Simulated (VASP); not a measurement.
Computed with PBEsol GGA, VASP's PBE PAW potentials (set 64) (plane waves; VASP 6.6.1).

A VASP calculation is set up with these files.

**INCAR**
```
NELM  =  100
LWAVE  =  F
EDIFF  =  1E-6   ! SCF stop (eV)
SIGMA  =  0.1   ! width (eV)
LCHARG  =  F
ISIF  =  3   ! ions, shape and volume
EDIFFG  =  -0.01   ! ionic stop
LMAXMIX  =  4
NSW  =  60   ! most ionic steps
IBRION  =  2   ! conjugate gradients
ALGO  =  Normal   ! blocked Davidson
LASPH  =  T
PREC  =  Accurate
ENCUT  =  400   ! plane-wave cut-off (eV)
SYSTEM  =  Sb
LREAL  =  F   ! projection in real space or not
GGA  =  PS   ! PBEsol
ISMEAR  =  1
```

File POSCAR:
```
Sb
1
    3.3300000000     0.0000000000     0.0000000000
   -1.6650000000     2.8838650000     0.0000000000
    0.0000000000     0.0000000000     5.2300000000
Sb
2
Direct
  0.3333330000   0.6666670000   0.2500000000
  0.6666670000   0.3333330000   0.7500000000
```

KPOINTS:
```
K-points
0
gamma
  11 11 7
0 0 0
```

POTCAR, in this order: Sb (PBE.64 set). Program: vasp_std.

Energy and stress use the plane-wave basis of the starting cell. Unless said otherwise, spin-orbit coupling is left out, though it shifts the bands of the heavy elements here.

### Question
Predict the energy per atom (σ→0), volume per atom, band gap (on the k-mesh).

### Answer

- energy per atom (σ→0) = -4.333 eV/atom
- band gap (on the k-mesh) = none (metal, semimetal or under 0.01 eV)
- volume per atom = 26.05 Å³/atom

### OSZICAR
```
...
       N       E                     dE             d eps       ncg     rms          rms(c)
DAV:   1    -0.867439767360E+01   -0.14257E-01   -0.23664E-01  1208   0.271E+00    0.405E-01
DAV:   2    -0.866942842754E+01    0.49692E-02   -0.35962E-03  1185   0.455E-01    0.224E-01
DAV:   3    -0.866684307066E+01    0.25854E-02   -0.45462E-03  1189   0.374E-01    0.640E-02
DAV:   4    -0.866684082791E+01    0.22427E-05   -0.22622E-05  1202   0.467E-02    0.566E-02
DAV:   5    -0.866682603994E+01    0.14788E-04   -0.56454E-06  1213   0.169E-02    0.169E-02
DAV:   6    -0.866682643406E+01   -0.39412E-06   -0.33130E-07   609   0.445E-03
   3 F= -.86668264E+01 E0= -.86662975E+01  d E =-.156077E-01
```

The structure comes from a measured Sb entry (P6_3/mmc) of the Crystallography Open Database, whose conditions weren't checked. This run relaxes it at zero pressure. It is a hexagonal close-packed form, not antimony's stable phase at ambient pressure, which is rhombohedral (A7). Symmetry was kept, so distortions that lower it aren't found.
